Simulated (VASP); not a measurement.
Level of theory: vdW-DF-cx, VASP's PBE PAW potentials (set 64) (plane waves; VASP).

VASP input:

**POSCAR**
```
ZrSe2
1
    1.8947586794    -3.2818185275     0.0000000000
    1.8947586794     3.2818185275     0.0000000000
    0.0000000000     0.0000000000     6.1361396813
Zr Se
1 2
Direct
  0.0000000000   0.0000000000   0.0000000000
  0.3333330000   0.6666670000   0.2617032364
  0.6666670000   0.3333330000   0.7382967636
```

**KPOINTS**
```
Automatic
0
gamma
7 7 4
0 0 0
```

### INCAR
```
GGA = CX
SIGMA = 0.05   # width (eV)
IBRION = 2
NSW = 30   # most ionic steps
SYSTEM = ZrSe2
ISIF = 4   # ions and shape, fixed volume
NELM = 100
LUSE_VDW = .TRUE.
EDIFFG = -0.01   # ionic stop
ISMEAR = 0
LASPH = .TRUE.   # aspherical one-centre terms
LREAL = .FALSE.   # projection in real space or not
ENCUT = 520
LCHARG = .FALSE.
EDIFF = 1E-7
AGGAC = 0.0
PREC = Accurate
LMAXMIX = 4   # l cut-off of mixed one-centre charges
ALGO = Normal   # blocked Davidson
LWAVE = .FALSE.
```

POTCAR, in this order: Zr_sv Se (PBE.64 set). Program: vasp_std.

The resulting files:

**OUTCAR**
```
 ion  position               nearest neighbor table
   1  0.000  0.000  0.000-   2 2.71   3 2.71   3 2.71   2 2.71   3 2.71   2 2.71
   2  0.333  0.667  0.262-   1 2.71   1 2.71   1 2.71
   3  0.667  0.333  0.738-   1 2.71   1 2.71   1 2.71
  LATTYP: Found a hexagonal cell.
 ALAT       =     3.7895175551
 C/A-ratio  =     1.6192403365
 Subroutine PRICEL returns:
 Original cell was already a primitive cell.
 Subroutine GETGRP returns: Found 12 space group operations
The static configuration has the point symmetry D_3d.
The dynamic configuration has the point symmetry D_3d.
 Subroutine INISYM returns: Found 12 space group operations
 Subroutine IBZKPT returns following result:
 Found     28 irreducible k-points:

 Following reciprocal coordinates:
            Coordinates               Weight
  0.000000  0.000000  0.000000      1.000000
  0.142857  0.000000  0.000000      6.000000
  0.285714  0.000000  0.000000      6.000000
  0.428571  0.000000  0.000000      6.000000
  0.142857  0.142857  0.000000      6.000000
  0.285714  0.142857  0.000000     12.000000
  0.428571  0.142857  0.000000      6.000000
  0.285714  0.285714  0.000000      6.000000
  0.000000  0.000000  0.250000      2.000000
  0.142857  0.000000  0.250000      6.000000
  0.000000  0.142857  0.250000      6.000000
  0.285714  0.000000  0.250000      6.000000
  0.000000  0.285714  0.250000      6.000000
  0.428571  0.000000  0.250000      6.000000
  0.000000  0.428571  0.250000      6.000000
  0.142857  0.142857  0.250000     12.000000
  0.285714  0.142857  0.250000     12.000000
 -0.142857  0.428571  0.250000     12.000000
  0.428571  0.142857  0.250000     12.000000
  0.285714  0.285714  0.250000     12.000000
  0.000000  0.000000  0.500000      1.000000
  0.142857  0.000000  0.500000      6.000000
  0.285714  0.000000  0.500000      6.000000
  0.428571  0.000000  0.500000      6.000000
  0.142857  0.142857  0.500000      6.000000
  0.285714  0.142857  0.500000     12.000000
  0.428571  0.142857  0.500000      6.000000
  0.285714  0.285714  0.500000      6.000000
   k-points           NKPTS =     28   k-points in BZ     NKDIM =     28   number of bands    NBANDS=     16
   number of dos      NEDOS =    301   number of ions     NIONS =      3
   total plane-waves  NPLWV =  37632
   dimension x,y,z NGX =    28 NGY =   28 NGZ =   48
   dimension x,y,z NGXF=    56 NGYF=   56 NGZF=   96
   ions per type =               1   2
   PREC   = accura    normal or accurate (medium, high low for compatibility)
   ISTART =      0    job   : 0-new  1-cont  2-samecut
   ICHARG =      2    charge: 1-file 2-atom 10-const
   ISPIN  =      1    spin polarized calculation?
   LNONCOLLINEAR =      F non collinear calculations
   LSORBIT =      F    spin-orbit coupling
   INIWAV =      1    electr: 0-lowe 1-rand  2-diag
   ENCUT  =  520.0 eV  38.22 Ry    6.18 a.u.   7.05  7.05 11.41*2*pi/ulx,y,z
   NELM   =    100;   NELMIN=  2; NELMDL= -5     # of ELM steps
   EDIFF  = 0.1E-06   stopping-criterion for ELM
   LREAL  =      F    real-space projection
   NLSPLINE    = F    spline interpolate recip. space projectors
   LMAXMIX     =    4 max onsite mixed and CHGCAR
   VOSKOWN=      0    Vosko Wilk Nusair interpolation
   EDIFFG = -.1E-01   stopping-criterion for IOM
   NSW    =     30    number of steps for IOM
   NBLOCK =      1;   KBLOCK =     30    inner block; outer block
   IBRION =      2    ionic relax: 0-MD 1-quasi-New 2-CG
   NFREE  =      1    steps in history (QN), initial steepest desc. (CG)
   ISIF   =      4    stress and relaxation
   ISYM   =      2    0-nonsym 1-usesym 2-fastsym
   TEIN   =    0.0    initial temperature
   TEBEG  =    0.0;   TEEND  =   0.0 temperature during run
...
```

OSZICAR:
```
       N       E                     dE             d eps       ncg     rms          rms(c)
DAV:   1     0.180078574435E+03    0.18008E+03   -0.11776E+04   896   0.136E+03
DAV:   2    -0.572877075643E+01   -0.18581E+03   -0.18384E+03  1184   0.304E+02
DAV:   3    -0.156329022782E+02   -0.99041E+01   -0.98909E+01  1536   0.654E+01
DAV:   4    -0.159032752687E+02   -0.27037E+00   -0.27033E+00  1192   0.907E+00
DAV:   5    -0.159075100796E+02   -0.42348E-02   -0.42346E-02  1392   0.984E-01    0.131E+01
DAV:   6    -0.142963077578E+02    0.16112E+01   -0.82520E+00  1096   0.146E+01    0.535E+00
DAV:   7    -0.142339896490E+02    0.62318E-01   -0.52648E-01  1128   0.430E+00    0.256E+00
DAV:   8    -0.142305576207E+02    0.34320E-02   -0.10026E-01  1248   0.201E+00    0.523E-01
DAV:   9    -0.142319812184E+02   -0.14236E-02   -0.97412E-03  1128   0.783E-01    0.221E-01
DAV:  10    -0.142322904330E+02   -0.30921E-03   -0.92879E-04  1432   0.268E-01    0.818E-02
DAV:  11    -0.142322694267E+02    0.21006E-04   -0.40033E-05  1040   0.473E-02    0.235E-02
DAV:  12    -0.142322807779E+02   -0.11351E-04   -0.27121E-05  1176   0.358E-02    0.722E-03
DAV:  13    -0.142322817289E+02   -0.95098E-06   -0.11573E-06  1224   0.701E-03    0.256E-03
DAV:  14    -0.142322820034E+02   -0.27457E-06   -0.54662E-07  1072   0.460E-03    0.431E-04
DAV:  15    -0.142322820205E+02   -0.17063E-07   -0.35376E-08   792   0.122E-03
   1 F= -.14232282E+02 E0= -.14232275E+02  d E =-.142323E+02
       N       E                     dE             d eps       ncg     rms          rms(c)
DAV:   1    -0.142388982471E+02   -0.66162E-02   -0.45711E-01   896   0.391E+00    0.385E-01
DAV:   2    -0.142392423714E+02   -0.34412E-03   -0.20289E-02  1056   0.792E-01    0.158E-01
DAV:   3    -0.142390920032E+02    0.15037E-03   -0.50015E-04  1344   0.149E-01    0.907E-02
DAV:   4    -0.142390571114E+02    0.34892E-04   -0.26626E-04  1136   0.103E-01    0.146E-02
DAV:   5    -0.142390552047E+02    0.19067E-05   -0.21480E-05  1040   0.287E-02    0.861E-03
DAV:   6    -0.142390556639E+02   -0.45920E-06   -0.64309E-06  1136   0.142E-02    0.563E-03
DAV:   7    -0.142390557042E+02   -0.40334E-07   -0.10665E-06  1048   0.615E-03    0.142E-03
DAV:   8    -0.142390556845E+02    0.19693E-07   -0.10157E-07   496   0.213E-03
   2 F= -.14239056E+02 E0= -.14239054E+02  d E =-.677366E-02
       N       E                     dE             d eps       ncg     rms          rms(c)
DAV:   1    -0.142425629844E+02   -0.35073E-02   -0.88490E-01   896   0.544E+00    0.545E-01
DAV:   2    -0.142431693113E+02   -0.60633E-03   -0.39089E-02  1056   0.110E+00    0.224E-01
DAV:   3    -0.142428719303E+02    0.29738E-03   -0.98034E-04  1360   0.208E-01    0.129E-01
DAV:   4    -0.142428020831E+02    0.69847E-04   -0.52356E-04  1080   0.144E-01    0.204E-02
DAV:   5    -0.142427980638E+02    0.40193E-05   -0.41759E-05  1056   0.402E-02    0.120E-02
DAV:   6    -0.142427986905E+02   -0.62671E-06   -0.12960E-05  1112   0.201E-02    0.781E-03
DAV:   7    -0.142427986913E+02   -0.75283E-09   -0.20950E-06  1056   0.867E-03    0.192E-03
DAV:   8    -0.142427986694E+02    0.21884E-07   -0.22077E-07   808   0.305E-03
   3 F= -.14242799E+02 E0= -.14242799E+02  d E =-.105166E-01
       N       E                     dE             d eps       ncg     rms          rms(c)
DAV:   1    -0.142493017864E+02   -0.65031E-02   -0.30136E-01   896   0.432E+00    0.381E-01
DAV:   2    -0.142449647938E+02    0.43370E-02   -0.19940E-02  1080   0.858E-01    0.190E-01
DAV:   3    -0.142442683352E+02    0.69646E-03   -0.14933E-03  1184   0.264E-01    0.822E-02
DAV:   4    -0.142441082946E+02    0.16004E-03   -0.43404E-04  1200   0.152E-01    0.259E-02
DAV:   5    -0.142441099719E+02   -0.16773E-05   -0.53399E-05  1080   0.456E-02    0.107E-02
DAV:   6    -0.142441096191E+02    0.35281E-06   -0.48565E-06  1232   0.129E-02    0.571E-03
DAV:   7    -0.142441099955E+02   -0.37638E-06   -0.18953E-06  1176   0.818E-03    0.126E-03
DAV:   8    -0.142441100587E+02   -0.63227E-07   -0.15895E-07   600   0.255E-03
   4 F= -.14244110E+02 E0= -.14244110E+02  d E =-.131139E-02
       N       E                     dE             d eps       ncg     rms          rms(c)
DAV:   1    -0.142460596208E+02   -0.19496E-02   -0.10123E-01   896   0.250E+00    0.220E-01
DAV:   2    -0.142445981840E+02    0.14614E-02   -0.67140E-03  1080   0.498E-01    0.110E-01
DAV:   3    -0.142443637330E+02    0.23445E-03   -0.50384E-04  1184   0.155E-01    0.477E-02
DAV:   4    -0.142443096344E+02    0.54099E-04   -0.14634E-04  1200   0.878E-02    0.151E-02
DAV:   5    -0.142443103058E+02   -0.67139E-06   -0.17710E-05  1088   0.264E-02    0.622E-03
DAV:   6    -0.142443102104E+02    0.95441E-07   -0.15893E-06  1208   0.743E-03    0.331E-03
DAV:   7    -0.142443103429E+02   -0.13260E-06   -0.65248E-07  1112   0.480E-03    0.748E-04
DAV:   8    -0.142443103683E+02   -0.25366E-07   -0.56128E-08   512   0.153E-03
   5 F= -.14244310E+02 E0= -.14244310E+02  d E =-.151170E-02
       N       E                     dE             d eps       ncg     rms          rms(c)
DAV:   1    -0.142443153266E+02   -0.49836E-05   -0.29980E-04   896   0.136E-01    0.120E-02
DAV:   2    -0.142443110099E+02    0.43167E-05   -0.19985E-05  1096   0.271E-02    0.599E-03
DAV:   3    -0.142443103174E+02    0.69247E-06   -0.14862E-06  1152   0.834E-03    0.259E-03
DAV:   4    -0.142443101548E+02    0.16257E-06   -0.42143E-07  1072   0.471E-03    0.818E-04
DAV:   5    -0.142443101417E+02    0.13133E-07   -0.51667E-08   504   0.160E-03
   6 F= -.14244310E+02 E0= -.14244310E+02  d E =-.151147E-02
       N       E                     dE             d eps       ncg     rms          rms(c)
DAV:   1    -0.142443251905E+02   -0.15036E-04   -0.18730E-03   896   0.253E-01    0.248E-02
DAV:   2    -0.142443256151E+02   -0.42461E-06   -0.83422E-05  1048   0.515E-02    0.105E-02
DAV:   3    -0.142443250834E+02    0.53179E-06   -0.22360E-06  1320   0.994E-03    0.590E-03
DAV:   4    -0.142443250926E+02   -0.92307E-08   -0.11052E-06  1088   0.667E-03    0.958E-04
DAV:   5    -0.142443251005E+02   -0.78744E-08   -0.82674E-08   488   0.185E-03
   7 F= -.14244325E+02 E0= -.14244325E+02  d E =-.149588E-04
```

**OUTCAR**
```
------------------------ aborting loop because EDIFF is reached ----------------------------------------
  FORCE on cell =-STRESS in cart. coord.  units (eV):
  Direction    XX          YY          ZZ          XY          YZ          ZX
  --------------------------------------------------------------------------------------
  Total       -0.3917598     -0.3917598     -0.3889305     -0.0000000      0.0000000      0.0000000
  in kB       -8.2250159     -8.2250168     -8.1656139     -0.0000000      0.0000000      0.0000000
  external PRESSURE =      -8.2052155 kB  Pullay stress =       0.0000000 kB
  volume of cell :       76.31
      direct lattice vectors                 reciprocal lattice vectors
     1.882039489 -3.259788207  0.000000000     0.265669240 -0.153384198 -0.000000000
     1.882039489  3.259788207 -0.000000000     0.265669240  0.153384198  0.000000000
     0.000000000 -0.000000000  6.219358466     0.000000000  0.000000000  0.160788288
  FREE ENERGIE OF THE ION-ELECTRON SYSTEM (eV)
  ---------------------------------------------------
  free  energy   TOTEN  =       -14.2443251005 eV

  energy  without entropy=      -14.2443244356  energy(sigma->0) =      -14.24432477

 reached required accuracy - stopping structural energy minimisation
```
(Selected blocks of OUTCAR.)

File CONTCAR:
```
ZrSe2
   1.00000000000000
     1.8820394891113703   -3.2597882067665411    0.0000000000000000
     1.8820394891113703    3.2597882067665411   -0.0000000000000000
     0.0000000000000000   -0.0000000000000000    6.2193584657809780
  Zr              Se
     1     2
Direct
     0.0000000000000000    0.0000000000000000    0.0000000000000000
     0.3333330000000032    0.6666669999999968    0.2557982483016570
     0.6666669999999968    0.3333330000000032    0.7442017516983430
```

The compound is ZrSe2 in the 1T layered structure. This cell is one point of a volume scan, at 1.03 of the reference volume. Symmetry was kept, so distortions that lower it aren't found.
